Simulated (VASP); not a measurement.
# C₂H₂S: self-consistent run

C₂H₂S, molecule in box, 5 atoms in the cell. R2SCAN; PAW potentials C, S, H (PBE set).

What the run is for: forces.

## Input

INCAR:
```
SYSTEM = H2C2S
METAGGA  = R2SCAN         ! meta-GGA
ISMEAR   = 0              ! smearing method
SIGMA    = 0.03           ! smearing width, eV
LWAVE    = .False.        ! write WAVECAR
LCHARG   = .False.        ! write CHGCAR
ISIF     = 0              ! what is computed and relaxed
PREC     = Accurate       ! precision mode
LASPH    = .True.         ! aspherical terms in the spheres
LREAL    = .False.        ! projectors in reciprocal space
ALGO     = Normal         ! electronic algorithm
EDIFF    = 1E-6           ! SCF threshold, eV
NELM     = 120            ! most SCF steps
GGA_COMPAT= .False.      
ENCUT    = 720            ! plane-wave cutoff, eV
EFERMI   = MIDGAP       
LMIXTAU  = .True.        
```

KPOINTS:
```
k-points
0
Gamma
  1 1 1
```

POSCAR:
```
H2C2S
1.0
   14.0000000000      0.0000000000      0.0000000000
    0.0000000000     11.0000000000      0.0000000000
    0.0000000000      0.0000000000     10.0000000000
C S H
2 1 2
Direct
    0.4309035700      0.4394681800      0.5059700000
    0.5164392900      0.4502227300      0.5083900000
    0.6363107100      0.4525954500      0.5141200000
    0.3551892900      0.4311590900      0.5036000000
    0.6466678600      0.5726590900      0.5006800000
```

Commands:
```
cat potpaw_PBE.64/C/POTCAR potpaw_PBE.64/S/POTCAR potpaw_PBE.64/H/POTCAR > POTCAR
mpirun -np 1 vasp_gam > vasp.out
```

## Result

- Gap on the mesh (eV): 5.006
- Fermi level (eV): -3.322

Levels at the zone centre (eV from the valence top there):

| 1 | 2 | 3 |
|---|---|---|
| -1.260 | 0.000 | 5.006 |

The largest force is 0.593 eV/A.

VASP 6.6.1 took 324 s on 1 core (Intel Xeon 6975P-C (Granite Rapids)), a shared host.
